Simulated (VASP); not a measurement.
Input of a VASP 6.6.1 run:

INCAR

```
PREC = Accurate
ENCUT = 520
EDIFF = 1E-7
ISMEAR = 0
SIGMA = 0.02
LREAL = F
LASPH = T
NELM = 60
ALGO = Normal
ISIF = 2
LWAVE = F
LCHARG = F
GGA = PE
NBANDS = 18
KPAR = 8
```

File KPOINTS:

```
Automatic mesh
0
Gamma
  8 8 8
```

The input POSCAR:

```
LiGeN
1.0
    1.5038830000      0.8682670000      4.8224500000
   -1.5038830000      0.8682670000      4.8224500000
    0.0000000000     -1.7365340000      4.8224500000
Li Ge N
1 1 1
Direct
    0.9968740000      0.9968740000      0.9968740000
    0.4893340000      0.4893340000      0.4893340000
    0.7530020000      0.7530020000      0.7530020000
```

Potentials or basis: VASP PAW PBE potentials, release 64 (Li_sv, Ge_d, N).

The run is started by

```console
$ cat potpaw_PBE.64/Li_sv/POTCAR potpaw_PBE.64/Ge_d/POTCAR potpaw_PBE.64/N/POTCAR > POTCAR
$ mpirun -np 8 vasp_std > vasp.out
```

Question: Estimate the band gap on the k mesh.

Answer: 1.61 eV, indirect (least direct gap 2.47 eV).

Question: Estimate the largest force.

Answer: 0.005 eV/Å.

Forces on the atoms (eV/Å):
```
Li   0.000  0.000  0.005
Ge   0.000  0.000 -0.004
N    0.000  0.000 -0.001
```

 A k mesh can miss the band edges.

The PBE single point behind this (3 atoms in its input) took 12 s (wall time) on 8 MPI ranks of AMD EPYC 9R45 (Zen 5). The host was shared with other jobs, which can slow a run.
